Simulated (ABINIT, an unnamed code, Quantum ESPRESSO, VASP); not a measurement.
One structure in several programs: CsBr (P1, 2 atoms in the cell)

Self-consistent single point, at a second geometry (atoms moved at random). First geometry:

```
CELL_PARAMETERS angstrom
      4.29000     0.00000     0.00000
      0.00000     4.29000     0.00000
      0.00000     0.00000     4.29000
ATOMIC_POSITIONS crystal
  Cs 0.00000 0.00000 0.00000
  Br 0.50000 0.50000 0.50000
```

Second geometry:
```yaml
crystal:
  lattice:
    - [4.29000, 0.00000, 0.00000]
    - [0.00000, 4.29000, 0.00000]
    - [0.00000, 0.00000, 4.29000]
  atoms:
    - { symbol: Cs, position: [0.99196, 0.00082, 0.99677] }
    - { symbol: Br, position: [0.50804, 0.49918, 0.50323] }
```

Shared settings, as the unnamed code writes them: kpoints.mp_grid.grid = 8 8 8; scf.occupations.method = fermi_dirac; scf.occupations.width = 0.01 eV. Potentials and cutoffs stand in the table.

```csv
code,model,ΔF from the first geometry (meV/atom),pressure (GPa),largest force (eV/Å),gap on the mesh (eV),cutoff
ABINIT,"PBE, PAW (JTH v2.0 PBE PAW)",1.2,0.93,0.065,4.506,21 Ha
Quantum ESPRESSO,"PBE, SSSP 1.1.2 efficiency (PBE) pseudopotentials",1.2,0.97,0.064,4.520,40 Ry
VASP,"PBE, VASP's PBE PAW potentials (set 64)",1.2,1.05,0.067,4.507,300 eV
unnamed code,"PBE, default PAW files",1.2,1.03,0.065,4.519,420 eV
```

Gaps are read on the mesh.

The spread over the programs that give each value: ΔF from the first geometry within 0.0 meV/atom; pressure within 0.12 GPa; largest force within 0.003 eV/Å; gap on the mesh within 0.014 eV.

The unnamed code's pressure is given at a fixed set of plane waves, as the other plane-wave codes print theirs.

VASP's run is marked for a possible Pulay error in its stress at this cutoff; no cutoff test was made.

The starting cell has typed, rounded lattice constants, without a prior relaxation at this level. For this run, on top of that: atoms moved at random.

Left out of this page: GPAW, CP2K, FLEUR and SIESTA (not drawn, or without a comparable value).

Keys are those of the unnamed code.
